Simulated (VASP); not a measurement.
# Au (I4/mmm) in VASP: a series of runs

Runs on Au. Level: PBEsol. Tasks: single point.

All numbers are computed with VASP 6.6.1; they aren't measurements. Logs are shortened: lines on timing, memory, paths and dates and some standing lists are left out, and cuts for length are marked.

### 1 The structure

The structure is tetragonal, space group I4/mmm (No. 139). The conventional cell has a = 2.801 Å, b = 2.801 Å, c = 4.157 Å, α = 90.00°, β = 90.00°, γ = 90.00°. Au (site symmetry 4/mmm) is surrounded by 12 Au at 2.80 to 2.87 Å.

This isn't the form of Au at room conditions, which is fcc.

### 2 Single point, PBEsol

Input file INCAR:

```
ALGO = Normal
EDIFF = 1E-6
ENCUT = 520
GGA = PS
ISIF = 2
ISMEAR = -1
LASPH = T
LCHARG = T
LELF = T
LREAL = F
LVHAR = T
LWAVE = F
NBANDS = 18
NELM = 100
PREC = Accurate
SIGMA = 0.05
```

Input file KPOINTS:

```
k-points
0
Gamma
  15 15 11
```

Input file POSCAR:

```
Au
1.0
    2.8008303800      0.0000000000      0.0000000000
    0.0000000000      2.8008303800      0.0000000000
    0.0000000000      0.0000000000      4.1569795860
Au
2
Direct
    0.0000000000      0.0000000000      0.0000000000
    0.5000000000      0.5000000000      0.5000000000
```

Potentials or basis: VASP PAW PBE potentials, release 64 (Au).

The run is started by

```sh
$ cat potpaw_PBE.64/Au/POTCAR > POTCAR
$ mpirun -np 1 vasp_std > vasp.out
```

OUTCAR:

```text
EDIFF = 1E-6
   ENCUT = 520
   GGA = PS
   ISIF = 2
   ISMEAR = -1
   LASPH = T
   LREAL = F
   NELM = 100
   PREC = Accurate

 ion  position               nearest neighbor table
   1  0.000  0.000  0.000-   2 2.87   2 2.87   2 2.87   2 2.87   2 2.87   2 2.87   2 2.87   2 2.87

   2  0.500  0.500  0.500-   1 2.87   1 2.87   1 2.87   1 2.87   1 2.87   1 2.87   1 2.87   1 2.87

  LATTYP: Found a simple tetragonal cell.
 ALAT       =     2.8008303800
 C/A-ratio  =     1.4841954071

  Lattice vectors:

 A1 = (   2.8008303800,   0.0000000000,   0.0000000000)
 A2 = (   0.0000000000,   2.8008303800,   0.0000000000)
 A3 = (   0.0000000000,   0.0000000000,   4.1569795860)

Analysis of symmetry for initial positions (statically):
=====================================================================
 Subroutine PRICEL returns following result:

  LATTYP: Found a body centered tetragonal cell.
 ALAT       =     2.8008303800
 C/A-ratio  =     1.4841954071

  Lattice vectors:

 A1 = (   1.4004151900,  -1.4004151900,  -2.0784897930)
 A2 = (  -1.4004151900,   1.4004151900,  -2.0784897930)
 A3 = (   1.4004151900,   1.4004151900,   2.0784897930)

   2 primitive cells build up your supercell.

 Routine SETGRP: Setting up the symmetry group for a
 simple tetragonal supercell.

 Subroutine GETGRP returns: Found 16 space group operations
 (whereof 16 operations were pure point group operations)
 out of a pool of 16 trial point group operations.

The static configuration has the point symmetry D_4h.

Analysis of symmetry for dynamics (positions and initial velocities):
=====================================================================
 Subroutine PRICEL returns following result:

  LATTYP: Found a body centered tetragonal cell.
 ALAT       =     2.8008303800
 C/A-ratio  =     1.4841954071

  Lattice vectors:

 A1 = (   1.4004151900,  -1.4004151900,  -2.0784897930)
 A2 = (  -1.4004151900,   1.4004151900,  -2.0784897930)
 A3 = (   1.4004151900,   1.4004151900,   2.0784897930)

   2 primitive cells build up your supercell.

 Routine SETGRP: Setting up the symmetry group for a
 simple tetragonal supercell.

 Subroutine GETGRP returns: Found 16 space group operations
 (whereof 16 operations were pure point group operations)
 out of a pool of 16 trial point group operations.

The dynamic configuration has the point symmetry D_4h.

 Subroutine INISYM returns: Found 16 space group operations
 (whereof 16 operations are pure point group operations),
 and found     2 'primitive' translations

----------------------------------------------------------------------------------------

                                     Primitive cell

  volume of cell :      16.3050

  direct lattice vectors                    reciprocal lattice vectors
     1.400415190 -1.400415190 -2.078489793     0.357036973  0.000000000 -0.240559276
    -1.400415190  1.400415190 -2.078489793     0.000000000  0.357036973 -0.240559276
     1.400415190  1.400415190  2.078489793     0.357036973  0.357036973  0.000000000

  length of vectors
     2.870965905  2.870965905  2.870965905     0.430516161  0.430516161  0.504926529

  position of ions in fractional coordinates (direct lattice)
     0.000000000  0.000000000  0.000000000

  ion indices of the primitive-cell ions
   primitive index   ion index
                 1           1

----------------------------------------------------------------------------------------

 KPOINTS: k-points

Automatic generation of k-mesh.
 Grid dimensions read from file:
 generate k-points for:   15   15   11

 Generating k-lattice:

  Cartesian coordinates                     Fractional coordinates (reciprocal lattice)
     0.023802465  0.000000000  0.000000000     0.066666667  0.000000000  0.000000000
     0.000000000  0.023802465  0.000000000     0.000000000  0.066666667  0.000000000
     0.000000000  0.000000000  0.021869025     0.000000000  0.000000000  0.090909091

  Length of vectors
     0.023802465  0.023802465  0.021869025

  Shift w.r.t. Gamma in fractional coordinates (k-lattice)
     0.000000000  0.000000000  0.000000000

 Subroutine IBZKPT returns following result:
 ===========================================

 Found    216 irreducible k-points:

 Following reciprocal coordinates:
            Coordinates               Weight
  0.000000  0.000000  0.000000      1.000000
  0.066667  0.000000  0.000000      4.000000
  0.133333  0.000000  0.000000      4.000000
  0.200000  0.000000  0.000000      4.000000
  0.266667  0.000000  0.000000      4.000000
  0.333333  0.000000  0.000000      4.000000
[... 16 lines left out ...]
  0.266667  0.200000  0.000000      8.000000
  0.333333  0.200000  0.000000      8.000000
 [... further k-points ...]
   k-points           NKPTS =    216   k-points in BZ     NKDIM =    216   number of bands    NBANDS=     18
   number of dos      NEDOS =    301   number of ions     NIONS =      2
   total plane-waves  NPLWV =  18432
   dimension x,y,z NGX =    24 NGY =   24 NGZ =   32
   dimension x,y,z NGXF=    48 NGYF=   48 NGZF=   64
   ions per type =               2
   NGX,Y,Z   is equivalent  to a cutoff of  14.25, 14.25, 12.80 a.u.
   NGXF,Y,Z  is equivalent  to a cutoff of  28.49, 28.49, 25.59 a.u.
 SYSTEM =  unknown system
   PREC   = accura    normal or accurate (medium, high low for compatibility)
   ISTART =      0    job   : 0-new  1-cont  2-samecut
   ICHARG =      2    charge: 1-file 2-atom 10-const
   ISPIN  =      1    spin polarized calculation?
   LNONCOLLINEAR =      F non collinear calculations
   LSORBIT =      F    spin-orbit coupling
   LASPH  =      T    aspherical Exc in radial PAW
   ENCUT  =  520.0 eV  38.22 Ry    6.18 a.u.   5.21  5.21  7.73*2*pi/ulx,y,z
   NELM   =    100;   NELMIN=  2; NELMDL= -5     # of ELM steps
   EDIFF  = 0.1E-05   stopping-criterion for ELM
   LREAL  =      F    real-space projection
   EDIFFG = 0.1E-04   stopping-criterion for IOM
   NSW    =      0    number of steps for IOM
   IBRION =     -1    ionic relax: 0-MD 1-quasi-New 2-CG
   NFREE  =      0    steps in history (QN), initial steepest desc. (CG)
   ISIF   =      2    stress and relaxation
   ISYM   =      2    0-nonsym 1-usesym 2-fastsym
   POTIM  = 0.5000    time-step for ionic-motion
   TEBEG  =    0.0;   TEEND  =   0.0 temperature during run
   PSTRESS=    0.0 pullay stress
   NELECT =      22.0000    total number of electrons
   NUPDOWN=      -1.0000    fix difference up-down
   EMIN   =  10.00;   EMAX   =-10.00  energy-range for DOS
   EFERMI =   0.00;   METHOD = LEGACY
   ISMEAR =    -1;   SIGMA  =   0.05  broadening in eV -4-tet -1-fermi 0-gaus
   EFERMI_NEDOS =   21; number of points for ismear=-14 and -15
   IALGO  =     38    algorithm
   IMIX   =      4    mixing-type and parameters
     AMIX     =   0.40;   BMIX     =  1.00
     AMIX_MAG =   1.60;   BMIX_MAG =  1.00
  volume/ion in A,a.u.               =      16.31       110.03
  Fermi-wavevector in a.u.,A,eV,Ry     =   1.435815  2.713297 28.049300  2.061565
  Thomas-Fermi vector in A             =   2.555072
   LORBIT       =      0    0 simple, 1 ext, 2 COOP (PROOUT), +10 PAW based schemes
   GGA     = PS    functional components
   LHFCALC =     F    Hartree Fock is set to
   AEXX    =    0.0000 exact exchange contribution
   IVDW    =     0    specifies the selected vdW correction
   LEPSILON=     F    determine dielectric tensor
   LRPA    =     F    only Hartree local field effects (RPA)
 non-spin polarized calculation
  energy-cutoff  :      520.00
  volume of cell :       32.61
 maximum number of plane-waves:       899
 NGX is ok and might be reduce to    24
   NGX = 11   NGY = 11   NGZ = 15

 number of electron      21.9999994 magnetization

 Free energy of the ion-electron system (eV)
  ---------------------------------------------------
  ext. energy  EPLUGINS =         0.00000000
  ---------------------------------------------------
  free energy    TOTEN  =        -7.81098755 eV

  energy without entropy =       -7.80618758  energy(sigma->0) =       -7.80858756

 E-fermi :  10.1055     XC(G=0): -13.1473

 val. band max:       10.1021239710   @ k =   0.2000   0.0667   0.2727
 cond. band min:      10.1310145360   @ k =   0.3333   0.2667   0.4545
 fundamental gap:      0.0288905650
 Fermi energy:        10.1055219046

 k-point     1 :       0.0000    0.0000    0.0000
  band No.  band energies     occupation
      1      -0.3653      2.00000
      2       2.4784      2.00000
      3       2.8623      2.00000
      4       4.8012      2.00000
      5       5.2767      2.00000
      6       5.2767      2.00000
[... 10 lines left out ...]
     17      28.1124      0.00000
     18      28.2032      0.00000

 k-point     2 :       0.0667    0.0000    0.0000
  band No.  band energies     occupation
      1      -0.2535      2.00000
      2       2.5553      2.00000
      3       2.9293      2.00000
      4       4.8566      2.00000
      5       5.2223      2.00000
      6       5.3106      2.00000
[... 10 lines left out ...]
     17      28.1093      0.00000
     18      28.3102      0.00000

 k-point     3 :       0.1333    0.0000    0.0000
  band No.  band energies     occupation
      1       0.0734      2.00000
      2       2.7419      2.00000
      3       3.1557      2.00000
      4       5.0037      2.00000
      5       5.0733      2.00000
      6       5.4112      2.00000
[... 10 lines left out ...]
     17      26.8762      0.00000
     18      28.0497      0.00000

 k-point     4 :       0.2000    0.0000    0.0000
  band No.  band energies     occupation
      1       0.5908      2.00000
      2       2.9646      2.00000
      3       3.5568      2.00000
      4       4.8662      2.00000
      5       5.1763      2.00000
      6       5.5743      2.00000
[... 10 lines left out ...]
     17      25.3287      0.00000
     18      27.8992      0.00000

 k-point     5 :       0.2667    0.0000    0.0000
  band No.  band energies     occupation
      1       1.2556      2.00000
      2       3.2054      2.00000
      3       4.0450      2.00000
      4       4.6481      2.00000
      5       5.2713      2.00000
      6       5.6561      2.00000
[... 10 lines left out ...]
     17      25.0750      0.00000
     18      28.0285      0.00000

 k-point     6 :       0.3333    0.0000    0.0000
  band No.  band energies     occupation
      1       2.0042      2.00000
      2       3.4509      2.00000
      3       4.4651      2.00000
      4       4.4789      2.00000
      5       5.1200      2.00000
      6       5.2384      2.00000
[... 10 lines left out ...]
     17      25.2869      0.00000
     18      27.5792      0.00000

 k-point     7 :       0.4000    0.0000    0.0000
  band No.  band energies     occupation
      1       2.7465      2.00000
      2       3.6485      2.00000
      3       4.3562      2.00000
      4       4.7240      2.00000
      5       4.7392      2.00000
      6       5.1116      2.00000
[... 10 lines left out ...]
     17      26.9030      0.00000
     18      27.1046      0.00000

 k-point     8 :       0.4667    0.0000    0.0000
  band No.  band energies     occupation
      1       3.3545      2.00000
      2       3.6691      2.00000
      3       4.3509      2.00000
      4       4.4694      2.00000
      5       4.8445      2.00000
      6       4.9563      2.00000
[... 10 lines left out ...]
     17      26.8930      0.00000
     18      27.0517      0.00000
[... 229 lines left out ...]
     17      24.0146      0.00000
     18      27.4894      0.00000

 k-point    20 :       0.4000    0.1333    0.0000
  band No.  band energies     occupation
      1       3.0050      2.00000
      2       4.0511      2.00000
      3       4.1186      2.00000
      4       4.3433      2.00000
      5       4.3478      2.00000
      6       4.9938      2.00000
[... 10 lines left out ...]
     17      23.5067      0.00000
     18      26.3520      0.00000

 k-point    21 :       0.4667    0.1333    0.0000
  band No.  band energies     occupation
      1       3.5945      2.00000
      2       4.0317      2.00000
      3       4.0533      2.00000
      4       4.1277      2.00000
      5       4.4135      2.00000
      6       4.7072      2.00000
[... 10 lines left out ...]
     17      24.4457      0.00000
     18      25.3595      0.00000

 k-point    22 :       0.2000    0.2000    0.0000
  band No.  band energies     occupation
      1       1.4719      2.00000
      2       3.5825      2.00000
      3       4.0090      2.00000
      4       4.3417      2.00000
      5       5.1991      2.00000
      6       5.7886      2.00000
[... 10 lines left out ...]
     17      26.3777      0.00000
     18      26.6579      0.00000

 k-point    23 :       0.2667    0.2000    0.0000
  band No.  band energies     occupation
      1       2.0327      2.00000
      2       3.7586      2.00000
      3       4.1015      2.00000
      4       4.4022      2.00000
      5       4.7185      2.00000
      6       5.7216      2.00000
[... 10 lines left out ...]
     17      25.1220      0.00000
     18      27.0168      0.00000

 k-point    24 :       0.3333    0.2000    0.0000
  band No.  band energies     occupation
      1       2.5980      2.00000
      2       3.8637      2.00000
      3       3.9016      2.00000
      4       4.3122      2.00000
      5       4.6833      2.00000
      6       5.4980      2.00000
[... 10 lines left out ...]
     17      23.7588      0.00000
     18      26.3597      0.00000

 [... further k-points ...]

------------------------ aborting loop because EDIFF is reached ----------------------------------------

  FORCE on cell =-STRESS in cart. coord.  units (eV):
  Direction    XX          YY          ZZ          XY          YZ          ZX
  --------------------------------------------------------------------------------------
  -------------------------------------------------------------------------------------
  Total        1.8698775      1.8698775      1.3238188      0.0000000      0.0000000      0.0000000
  in kB       91.8696839     91.8696839     65.0410629      0.0000000      0.0000000      0.0000000
  external PRESSURE =      82.9268102 kB  Pullay stress =       0.0000000 kB

 VOLUME and BASIS-vectors are now :
 -----------------------------------------------------------------------------
  energy-cutoff  :      520.00
  volume of cell :       32.61
      direct lattice vectors                 reciprocal lattice vectors
     2.800830380  0.000000000  0.000000000     0.357036973  0.000000000  0.000000000
     0.000000000  2.800830380  0.000000000     0.000000000  0.357036973  0.000000000
     0.000000000  0.000000000  4.156979586     0.000000000  0.000000000  0.240559276

 POSITION                                       TOTAL-FORCE (eV/Angst)
 -----------------------------------------------------------------------------------
      0.00000      0.00000      0.00000        -0.000000     -0.000000      0.000000
      1.40042      1.40042      2.07849         0.000000      0.000000     -0.000000
 -----------------------------------------------------------------------------------
    total drift:                                0.000000      0.000000     -0.000000

  FREE ENERGIE OF THE ION-ELECTRON SYSTEM (eV)
  ---------------------------------------------------
  free  energy   TOTEN  =        -7.8109875474 eV

  energy  without entropy=       -7.8061875792  energy(sigma->0) =       -7.80858756
```

Wall time 73 s (1 thread of AMD EPYC 9R45 (Zen 5), shared host); peak memory 0.19 GiB.

What came out:

| Item | Value |
| --- | --- |
| Free energy | -7.8110 eV |
| Pressure | 8.3 GPa |
| Band gap on the k mesh | none (metal or under the smearing width) |

Caveat: the PAW data sets were made with another functional, which shifts forces and pressure a little. Spin-orbit coupling is left out, which matters for the levels of Au.

(Part 1 of 2 ends here.)
